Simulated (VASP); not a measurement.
# 1T-TiSTe, 2 layers, AB: relaxation and electronic structure, part 3 of 3

Aim: model 1T-TiSTe, 2 layers, AB by a slab and find how far its highest filled level lies below the vacuum.

VASP 6.6.1; r2SCAN, no spin polarisation; plane waves and PAW (Te, Ti, S).

So far. Step 2 (Surface relaxation): The run ended after 7 ionic steps, 0.445 eV below its first step, once the forces on the free atoms met EDIFFG = -0.03. Step 3 (Vacuum level and density of states): The vacuum level lies 5.21 eV above the Fermi level at the upper face; the two faces differ by 0.41 eV, the step that the slab's dipole of 0.025 e·Å makes.

**4. Tunnelling image, filled states within 1 eV**

A partial density over this window, at constant height above the top atom, is the Tersoff-Hamann picture of a tunnelling image.

The input, INCAR:

```
SYSTEM = TiTeS
PREC = Normal
ENCUT = 300
EDIFF = 1E-05
NELM = 120
ISMEAR = -1
SIGMA = 0.05
LREAL = .FALSE.
ALGO = Normal
METAGGA = R2SCAN
LASPH = .TRUE.
NBANDS = 32
LWAVE = .FALSE.
LCHARG = .FALSE.
ISTART = 1
LPARD = .TRUE.
NBMOD = -3
EINT = -1 0
LSEPB = .FALSE.
LSEPK = .FALSE.
```

The input, POSCAR:

```
TiTeS
1.0
    3.5800000000      0.0000000000      0.0000000000
   -1.7900000000      3.1003709455      0.0000000000
    0.0000000000      0.0000000000     26.8934986580
Te Ti S
2 2 2
Direct
    0.6666666667      0.3333333333      0.3202821404
    0.0000000000      0.0000000000      0.5633061727
    0.0000000000      0.0000000000      0.3897637378
    0.3333333333      0.6666666667      0.6329160368
    0.3333333333      0.6666666667      0.4351988176
    0.6666666667      0.3333333333      0.6780030583
```

The input, KPOINTS:

```
Automatic mesh
0
Gamma
9 9 1
0 0 0
```

Potentials, in the order of the species: Te, Ti and S (PBE family, release 64).

The WAVECAR or CHGCAR of an earlier step is read.

On the command line:

```console
$ mpirun -np 2 vasp_std
```

The log of the run:

```text
[banner, memory and clock lines left out]
running    2 mpi-ranks, on    1 nodes
 distrk:  each k-point on    2 cores,    1 groups
 distr:  one band on    1 cores,    2 groups

 POSCAR found type information on POSCAR TeTiS
 POSCAR found :  3 types and       6 ions
|                                                                             |
|               ----> ADVICE to this user running VASP <----                  |
|                                                                             |
|     You enforced a specific xc type in the INCAR file but a different       |
|     [... a line on the potential file left out ...]
|     I HOPE YOU KNOW WHAT YOU ARE DOING!                                     |
|                                                                             |

 LDA part: xc-table for (None), standard interpolation
 found WAVECAR, reading the header
 POSCAR, INCAR and KPOINTS ok, starting setup
 FFT: planning ... GRIDC
 FFT: planning ... GRID_SOFT
 FFT: planning ... GRID
 reading WAVECAR
 the WAVECAR file was read successfully
Calculating partial charge density.
NDMOD =  -3
Energy range w.r.t. Fermi energy from INCAR:   -1.000   0.000
Efermi =   -0.327
No KPOINTS given: use all of them.

*****************************************************
* Parameters from pardens
*****************************************************

NBMOD is set to  -3
Selected energy range (EINT)   -1.3269  -0.3269
Selected all k-points to calculate charge density.
k-point no.    1; bands inside the range    0

k-point no.    2; bands inside the range    4
  13  14  15  16
k-point no.    3; bands inside the range    2
  15  16
k-point no.    4; bands inside the range    2
  15  16
k-point no.    5; bands inside the range    0

k-point no.    6; bands inside the range    2
  15  16
k-point no.    7; bands inside the range    0

k-point no.    8; bands inside the range    0

k-point no.    9; bands inside the range    0

k-point no.   10; bands inside the range    0

k-point no.   11; bands inside the range    0

k-point no.   12; bands inside the range    0

Finished calculating partial charge density.
VASP will stop now.
```

It took 2.4 s on 2 MPI ranks of AMD EPYC 7R43, shared host.

Parts of OUTCAR (step 4):

```text
The static configuration has the point symmetry C_3v.

 Found     12 irreducible k-points:

   NELECT =      32.0000    total number of electrons

[... 8 parts as in an earlier step ...]
```

Local density of states in the window along a and b. Constant height, 2.5 Å above the top atom.

Values in units of 1e-6 e/Å³, 12 rows by 16 columns, each cell a mean:
```
0.5 0.8 1.1 1.6 2.1 2.4 2.6 2.7 2.6 2.5 2.3 1.9 1.4 1.0 0.7 0.5
1.0 1.2 1.4 1.7 1.9 2.0 2.1 2.2 2.1 1.9 1.7 1.5 1.3 1.1 1.0 1.0
1.8 1.8 1.7 1.7 1.7 1.6 1.6 1.6 1.7 1.7 1.8 1.8 1.8 1.7 1.7 1.7
2.4 2.2 2.0 1.7 1.5 1.3 1.4 1.6 1.9 2.1 2.3 2.5 2.5 2.5 2.5 2.5
2.7 2.5 2.1 1.7 1.4 1.4 1.6 2.0 2.4 2.7 2.9 2.9 2.9 2.9 2.9 2.9
2.9 2.6 2.1 1.7 1.6 1.7 2.2 2.6 2.9 3.0 3.1 3.0 3.0 3.0 3.1 3.0
2.8 2.4 2.0 1.7 1.8 2.2 2.6 2.9 3.1 3.0 2.8 2.7 2.7 2.9 3.1 3.0
2.6 2.1 1.7 1.7 2.0 2.5 2.9 3.1 3.0 2.7 2.4 2.4 2.6 2.9 3.1 2.9
2.1 1.6 1.4 1.6 2.1 2.6 2.9 3.0 2.9 2.6 2.4 2.6 2.9 3.0 2.9 2.6
1.4 1.0 1.1 1.5 2.1 2.6 2.9 3.0 3.0 2.8 2.8 3.0 3.0 2.8 2.4 1.9
0.7 0.7 1.0 1.5 2.1 2.6 2.9 3.1 3.1 3.0 3.0 3.0 2.7 2.2 1.7 1.1
0.4 0.6 1.0 1.5 2.2 2.6 2.9 3.0 3.0 3.0 2.8 2.6 2.1 1.5 0.9 0.6
```
Columns: along a (fractional) from 0 to 0.969; rows upwards: along b (fractional) from 0 to 0.969.

Partial charge density in the ca plane at fractional y = 0.000, with atoms of Te and Ti within 0.2 Å of it. It is the smooth field of the valence electrons, not physical close to the nuclei.

Values in Å⁻³, 5 rows by 16 columns, each cell a mean:
```
0.00 0.00 0.00 0.00 0.00 0.01 0.02 0.10 0.03 0.00 0.00 0.01 0.01 0.01 0.00 0.00
0.00 0.00 0.00 0.00 0.00 0.02 0.02 0.01 0.01 0.00 0.00 0.01 0.02 0.02 0.01 0.00
0.00 0.00 0.00 0.00 0.00 0.02 0.02 0.01 0.01 0.00 0.00 0.00 0.01 0.02 0.00 0.01
0.00 0.00 0.00 0.00 0.00 0.01 0.02 0.02 0.01 0.00 0.00 0.01 0.03 0.02 0.01 0.00
0.00 0.00 0.00 0.00 0.00 0.00 0.01 0.13 0.03 0.00 0.00 0.01 0.00 0.01 0.00 0.00
```
Columns run along c (16.0 Å, from fractional 0.12 to 0.71 of the cell), rows up along a (3.6 Å). Atoms in or near the plane, at fractional coordinates: Te at (0.56, 0.00), Ti at (0.39, 0.00).

Shared out to the nearest atoms, the partial charge density (by size) has 51 % on Ti; its largest share on one atom is 26 % (Ti4), and it takes 4 of the 6 atoms to pass 80 %.

Between its 5th and 95th percentile the partial density varies by a factor of 3.7, which sets the contrast of the image.

**5. Tunnelling image, empty states within 1 eV**

A partial density over this window, at constant height above the top atom, is the Tersoff-Hamann picture of a tunnelling image.

INCAR, as its differences from that of step 4:

```diff
@@ -17,3 +17,3 @@
 NBMOD = -3
-EINT = -1 0
+EINT = 0 1
 LSEPB = .FALSE.
```

POSCAR is that of step 4.

KPOINTS is that of step 4.

The WAVECAR or CHGCAR of an earlier step is read.

On the command line:

```console
$ mpirun -np 2 vasp_std
```

The log of the run:

```text
 LDA part: xc-table for (None), standard interpolation
 found WAVECAR, reading the header
 POSCAR, INCAR and KPOINTS ok, starting setup
 FFT: planning ... GRIDC
 FFT: planning ... GRID_SOFT
 FFT: planning ... GRID
 reading WAVECAR
 the WAVECAR file was read successfully
Calculating partial charge density.
NDMOD =  -3
Energy range w.r.t. Fermi energy from INCAR:    0.000   1.000
Efermi =   -0.327
No KPOINTS given: use all of them.

NBMOD is set to  -3
Selected energy range (EINT)   -0.3269   0.6731
Selected all k-points to calculate charge density.
k-point no.    1; bands inside the range    8
  13  14  15  16  17  18  19  20
k-point no.    2; bands inside the range    2
  17  18
k-point no.    3; bands inside the range    2
  17  18
k-point no.    4; bands inside the range    2
  17  18
k-point no.    5; bands inside the range    2
  17  18
k-point no.    6; bands inside the range    2
  17  18
k-point no.    7; bands inside the range    2
  17  18
k-point no.    8; bands inside the range    2
  17  18
k-point no.    9; bands inside the range    2
  17  18
k-point no.   10; bands inside the range    2
  17  18
k-point no.   11; bands inside the range    2
  17  18
k-point no.   12; bands inside the range    3
  17  18  19
Finished calculating partial charge density.
VASP will stop now.

[... 3 parts as in an earlier step ...]
```

Elapsed: 2.8 s, on 2 MPI ranks.

Parts of OUTCAR (step 5):

```text
   NELECT =      32.0000    total number of electrons

[... 8 parts as in an earlier step ...]

[... 2 further parts left out ...]
```

Local density of states in the window along a and b. Constant height, 2.5 Å above the top atom.

Ten even steps from '0' (0.60 × 1e-4 e/Å³) to '9' (3.18 × 1e-4 e/Å³), each cell a mean:
```
00000011112222222222211111000000
00000001111111221111111100000000
00000000001111111110000000000110
11000000000000000000000001111111
11110000000000000000001111111111
11110000000000000000111122222222
22111000000000000011122233333332
22211000000000001112233344444433
32211000000000011223344555555443
32211000000001122334556666665544
33211000000011223445667777766554
32211000000112334567788888876654
32211000001123345678899998876554
32110000011233456789999998876543
21110000112234567889999998765543
21100001122345677899999987665432
11000011123345677889998876554322
11000111223445667888887765443221
10000111223445566777766554332211
00000111223344556666554433221110
00000111222334444444443322111100
00000111122233333333332221110000
```
Columns: along a (fractional) from 0 to 0.969; rows upwards: along b (fractional) from 0 to 0.969.

Partial charge density in the ca plane at fractional y = 0.000, with atoms of Te and Ti within 0.2 Å of it. It is the smooth field of the valence electrons, not physical close to the nuclei.

Ten steps, logarithmic in the rise over the least value, from '0' (-0.01 Å⁻³) to '9' (0.86 Å⁻³), each cell a mean:
```
22222222222222223468998643222222212222232222
22222222222222223346776443222223333322333222
22222222222222223334444332222222233333343332
22222222222222233323333222222222222334443333
22222222222222233222333222222222222334543343
22222222222222223333333332222222222333443333
22222222222222223335664433222222333333333322
22222222222222223457887543222223322322333222
22222222222222223479998753222222201222232222
```
Columns run along c (16.0 Å, from fractional 0.12 to 0.71 of the cell), rows up along a (3.6 Å). Atoms in or near the plane, at fractional coordinates: Te at (0.56, 0.00), Ti at (0.39, 0.00).

Shared out to the nearest atoms, the partial charge density (by size) has 75 % on Ti; its largest share on one atom is 38 % (Ti3), and it takes 3 of the 6 atoms to pass 80 %.

Between its 5th and 95th percentile the partial density varies by a factor of 4.1, which sets the contrast of the image.

**6. Putting the energies together**

This step: slab, r2SCAN; plane waves and PAW (VASP 6.6.1).

This step runs nothing: it gathers the runs above.

**7. What came out**

| Quantity | Value |
| --- | --- |
| work function of the slab | 5.21 eV |

In words: The work function is 5.21 eV at the upper face and 4.80 eV at the lower. The crystal is layered and no dispersion term is used, so the spacing and binding between its layers, and what hangs on them, are unreliable. The atom that ends on top (S) moved inwards by 0.16 Å, counted from the mean of all atoms. Spin-orbit coupling is left out, which matters for the heavy elements here. The cell in the plane was kept as given and was not relaxed here.

[Lines on the potential files, build, host, timing and source positions are cut from VASP's logs without a mark.]

[Logs are printed without paths, hosts, clocks, repeated set-up lines and the standing remarks that a program may print on its own settings, such as how far it seeks lower states.]

[Hosts, paths, dates, database ids (printed as entryN), source tags and the programs' standing remarks are cut or masked in the printed files.]

[In band tables of VASP the shares of atoms and orbitals are scaled to a sum of 1 inside the atoms' spheres.]

[Runs that stopped without an error message from VASP are left out.]
